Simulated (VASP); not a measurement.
Method: PBE GGA, VASP's PBE PAW potentials (set 64) (plane waves; VASP).

The input files of a VASP run:

INCAR:
```
# general
SYSTEM = Be(001) slab
PREC   = Normal
ENCUT  = 400
LREAL  = .FALSE.
LASPH  = .TRUE.

# electronic loop
EDIFF  = 1E-5
NELM   = 100
NELMIN = 4
ALGO   = Normal

# smearing
ISMEAR = 1
SIGMA  = 0.1

# functional
GGA    = PE

# ions
IBRION = 2
NSW    = 50
ISIF   = 2
EDIFFG = -0.03

# output
LWAVE  = .TRUE.
LCHARG = .FALSE.

# other
LDIPOL = .TRUE.
IDIPOL = 3
DIPOL  = 0.5 0.5 0.5
```

File POSCAR:
```
Be(001) slab
1
    2.2668380689     0.0000000000     0.0000000000
   -1.1334190344     1.9631391810     0.0000000000
    0.0000000000     0.0000000000    25.5797545120
Be
6
Direct
  0.6666670000   0.3333330000   0.3956880000
  0.3333330000   0.6666670000   0.3261460000
  0.6666670000   0.3333330000   0.5347710000
  0.3333330000   0.6666670000   0.4652290000
  0.6666670000   0.3333330000   0.6738540000
  0.3333330000   0.6666670000   0.6043120000
```

### KPOINTS
```
K-points
0
Gamma
14 14 1
0 0 0
```

POTCAR, in this order: Be (PBE.64 set). Program: vasp_std.

Output

File OSZICAR:
```
       N       E                     dE             d eps       ncg     rms          rms(c)
DAV:   1     0.288190933429E+02    0.28819E+02   -0.42382E+03   480   0.734E+02
DAV:   2    -0.200680481336E+02   -0.48887E+02   -0.47030E+02   698   0.147E+02
DAV:   3    -0.223833863079E+02   -0.23153E+01   -0.21572E+01   622   0.303E+01
DAV:   4    -0.224389201240E+02   -0.55534E-01   -0.55297E-01   724   0.456E+00
DAV:   5    -0.224398189672E+02   -0.89884E-03   -0.89871E-03   620   0.500E-01    0.260E+00
DAV:   6    -0.218121348861E+02    0.62768E+00   -0.27219E+00   566   0.697E+00    0.152E+00
DAV:   7    -0.216805934925E+02    0.13154E+00   -0.52438E-01   644   0.476E+00    0.867E-01
DAV:   8    -0.216122269648E+02    0.68367E-01   -0.14670E-01   530   0.216E+00    0.253E-01
DAV:   9    -0.216053077669E+02    0.69192E-02   -0.13188E-02   692   0.691E-01    0.123E-01
DAV:  10    -0.216032657263E+02    0.20420E-02   -0.35370E-03   646   0.340E-01    0.481E-02
DAV:  11    -0.216028780826E+02    0.38764E-03   -0.33131E-03   582   0.232E-01    0.353E-02
DAV:  12    -0.216032477775E+02   -0.36969E-03   -0.63282E-04   540   0.135E-01    0.186E-02
DAV:  13    -0.216036982888E+02   -0.45051E-03   -0.19597E-04   584   0.754E-02    0.992E-03
DAV:  14    -0.216038579955E+02   -0.15971E-03   -0.42911E-05   492   0.395E-02    0.500E-03
DAV:  15    -0.216039342209E+02   -0.76225E-04   -0.20814E-05   438   0.189E-02    0.224E-03
DAV:  16    -0.216039837216E+02   -0.49501E-04   -0.39241E-06   458   0.965E-03    0.182E-03
DAV:  17    -0.216040612854E+02   -0.77564E-04   -0.11702E-05   410   0.126E-02    0.117E-03
DAV:  18    -0.216040707998E+02   -0.95144E-05   -0.49231E-07   334   0.424E-03
   1 F= -.21604071E+02 E0= -.21603932E+02  d E =-.216041E+02
       N       E                     dE             d eps       ncg     rms          rms(c)
DAV:   1    -0.216081833322E+02   -0.41220E-02   -0.53090E-02   488   0.141E+00    0.809E-02
DAV:   2    -0.216076526967E+02    0.53064E-03   -0.23773E-03   556   0.337E-01    0.286E-02
DAV:   3    -0.216076167686E+02    0.35928E-04   -0.25930E-04   592   0.969E-02    0.892E-03
DAV:   4    -0.216076172214E+02   -0.45285E-06   -0.31862E-05   462   0.359E-02
   2 F= -.21607617E+02 E0= -.21607349E+02  d E =-.354642E-02
       N       E                     dE             d eps       ncg     rms          rms(c)
DAV:   1    -0.216189346736E+02   -0.11318E-01   -0.47489E-01   486   0.420E+00    0.251E-01
DAV:   2    -0.216135433318E+02    0.53913E-02   -0.23497E-02   534   0.103E+00    0.850E-02
DAV:   3    -0.216132374729E+02    0.30586E-03   -0.19480E-03   650   0.294E-01    0.292E-02
DAV:   4    -0.216132543249E+02   -0.16852E-04   -0.22718E-04   580   0.100E-01    0.105E-02
DAV:   5    -0.216132615572E+02   -0.72323E-05   -0.28116E-05   534   0.359E-02
   3 F= -.21613262E+02 E0= -.21612852E+02  d E =-.919076E-02
       N       E                     dE             d eps       ncg     rms          rms(c)
DAV:   1    -0.216142954195E+02   -0.10411E-02   -0.51958E-02   498   0.139E+00    0.817E-02
DAV:   2    -0.216137275429E+02    0.56788E-03   -0.25137E-03   536   0.335E-01    0.273E-02
DAV:   3    -0.216136961212E+02    0.31422E-04   -0.21145E-04   634   0.972E-02    0.943E-03
DAV:   4    -0.216136990547E+02   -0.29335E-05   -0.27427E-05   516   0.344E-02
   4 F= -.21613699E+02 E0= -.21613333E+02  d E =-.962825E-02
       N       E                     dE             d eps       ncg     rms          rms(c)
DAV:   1    -0.216174796919E+02   -0.37836E-02   -0.69469E-02   486   0.175E+00    0.757E-02
DAV:   2    -0.216170251417E+02    0.45455E-03   -0.37523E-03   528   0.400E-01    0.256E-02
DAV:   3    -0.216170184680E+02    0.66737E-05   -0.25908E-04   692   0.111E-01    0.147E-02
DAV:   4    -0.216170174483E+02    0.10196E-05   -0.41506E-05   534   0.433E-02
   5 F= -.21617017E+02 E0= -.21616689E+02  d E =-.331839E-02
       N       E                     dE             d eps       ncg     rms          rms(c)
DAV:   1    -0.216256524808E+02   -0.86340E-02   -0.61948E-01   486   0.523E+00    0.209E-01
DAV:   2    -0.216221425956E+02    0.35099E-02   -0.29233E-02   526   0.116E+00    0.770E-02
DAV:   3    -0.216220693412E+02    0.73254E-04   -0.19898E-03   714   0.312E-01    0.400E-02
DAV:   4    -0.216220547661E+02    0.14575E-04   -0.31204E-04   598   0.118E-01    0.180E-02
DAV:   5    -0.216220583015E+02   -0.35353E-05   -0.62100E-05   562   0.514E-02
   6 F= -.21622058E+02 E0= -.21622052E+02  d E =-.835925E-02
       N       E                     dE             d eps       ncg     rms          rms(c)
DAV:   1    -0.216261154036E+02   -0.40606E-02   -0.13162E-01   480   0.258E+00    0.645E-02
DAV:   2    -0.216259738123E+02    0.14159E-03   -0.53836E-03   532   0.490E-01    0.298E-02
DAV:   3    -0.216259497327E+02    0.24080E-04   -0.34945E-04   628   0.127E-01    0.192E-02
DAV:   4    -0.216259514522E+02   -0.17195E-05   -0.63727E-05   512   0.562E-02
   7 F= -.21625951E+02 E0= -.21626061E+02  d E =-.389315E-02
       N       E                     dE             d eps       ncg     rms          rms(c)
DAV:   1    -0.216313044180E+02   -0.53547E-02   -0.86094E-01   480   0.660E+00    0.156E-01
DAV:   2    -0.216306085772E+02    0.69584E-03   -0.33862E-02   530   0.124E+00    0.750E-02
DAV:   3    -0.216304553774E+02    0.15320E-03   -0.21207E-03   634   0.320E-01    0.483E-02
DAV:   4    -0.216304530688E+02    0.23087E-05   -0.41510E-04   574   0.141E-01    0.112E-02
DAV:   5    -0.216304414880E+02    0.11581E-04   -0.65348E-05   524   0.489E-02    0.425E-03
DAV:   6    -0.216304405724E+02    0.91560E-06   -0.25831E-06   280   0.133E-02
   8 F= -.21630441E+02 E0= -.21630845E+02  d E =-.838227E-02
```

File OUTCAR:
```
------------------------ aborting loop because EDIFF is reached ----------------------------------------
  FORCE on cell =-STRESS in cart. coord.  units (eV):
  Direction    XX          YY          ZZ          XY          YZ          ZX
  --------------------------------------------------------------------------------------
  Total       -2.4365238     -2.4365234      0.1094934     -0.0000000      0.0000000     -0.0000000
  in kB      -34.2936162    -34.2936102      1.5410990     -0.0000000      0.0000000     -0.0000000
  external PRESSURE =     -22.3487092 kB  Pullay stress =       0.0000000 kB
  volume of cell :      113.83
      direct lattice vectors                 reciprocal lattice vectors
     2.266838069  0.000000000  0.000000000     0.441143112  0.254694117  0.000000000
    -1.133419034  1.963139181  0.000000000     0.000000000  0.509388234  0.000000000
     0.000000000  0.000000000 25.579754512     0.000000000  0.000000000  0.039093417
 POSITION                                       TOTAL-FORCE (eV/Angst)
 -----------------------------------------------------------------------------------
      1.13342      0.65438     10.07230         0.000000      0.000000     -0.025852
     -0.00000      1.30876      8.20316        -0.000000      0.000000     -0.002973
      1.13342      0.65438     13.69719        -0.000000      0.000000     -0.024917
     -0.00000      1.30876     11.88256        -0.000000     -0.000000      0.024917
      1.13342      0.65438     17.37660         0.000000      0.000000      0.002973
     -0.00000      1.30876     15.50746        -0.000000     -0.000000      0.025852
 -----------------------------------------------------------------------------------
    total drift:                                0.000000      0.000000      0.000000
  FREE ENERGIE OF THE ION-ELECTRON SYSTEM (eV)
  ---------------------------------------------------
  free  energy   TOTEN  =       -21.6304405724 eV

  energy  without entropy=      -21.6316536379  energy(sigma->0) =      -21.63084493

 reached required accuracy - stopping structural energy minimisation
```
(Selected blocks of OUTCAR.)

CONTCAR:
```
Be(001) slab
   1.00000000000000
     2.2668380688999998    0.0000000000000000    0.0000000000000000
    -1.1334190343999999    1.9631391810000001    0.0000000000000000
     0.0000000000000000    0.0000000000000000   25.5797545120000009
  Be
     6
Direct
     0.6666669999999968    0.3333330000000032    0.3937605270590817
     0.3333330000000032    0.6666669999999968    0.3206893957922102
     0.6666669999999968    0.3333330000000032    0.5354700768305847
     0.3333330000000032    0.6666669999999968    0.4645299231694154
     0.6666669999999968    0.3333330000000032    0.6793106042077899
     0.3333330000000032    0.6666669999999968    0.6062394729409183
```

OUTCAR:
```
 val. band max:       -0.5142831670   @ k =   0.2143   0.0714   0.0000

 cond. band min:      -0.3908788976   @ k =   0.3571   0.2857   0.0000


 Fermi energy:        -0.4673192265

 k-point     1 :       0.0000    0.0000    0.0000
  band No.  band energies     occupation
      1     -10.9620      2.00000
      2     -10.1388      2.00000
      3      -9.0598      2.00000
      4      -7.6978      2.00000
      5      -6.0472      2.00000
      6      -3.2756      2.00000
      7      -2.8165      2.00000
      8       2.1903      0.00000
      9       3.9322      0.00000
     10       4.6768      0.00000

 k-point     2 :       0.0714   -0.0000    0.0000
  band No.  band energies     occupation
      1     -10.8145      2.00000
      2      -9.9901      2.00000
      3      -8.9092      2.00000
      4      -7.5443      2.00000
      5      -5.8855      2.00000
      6      -3.1193      2.00000
      7      -2.6376      2.00000
      8       2.2785      0.00000
      9       4.0844      0.00000
     10       4.8598      0.00000

 k-point     3 :       0.1429    0.0000    0.0000
  band No.  band energies     occupation
      1     -10.3718      2.00000
      2      -9.5445      2.00000
      3      -8.4586      2.00000
      4      -7.0863      2.00000
      5      -5.4052      2.00000
      6      -2.6588      2.00000
      7      -2.1023      2.00000
      8       2.5317      0.00000
      9       4.5161      0.00000
     10       5.4045      0.00000

 k-point     4 :       0.2143   -0.0000    0.0000
  band No.  band energies     occupation
      1      -9.6342      2.00000
      2      -8.8039      2.00000
      3      -7.7128      2.00000
      4      -6.3331      2.00000
      5      -4.6234      2.00000
      6      -1.9298      2.00000
      7      -1.2166      2.00000
      8       2.8852      0.00000
      9       5.1053      0.00000
     10       6.2739      0.00000

 k-point     5 :       0.2857    0.0000    0.0000
...
```

The cell is a thin slab with vacuum, built from Be (hcp): (001) face.
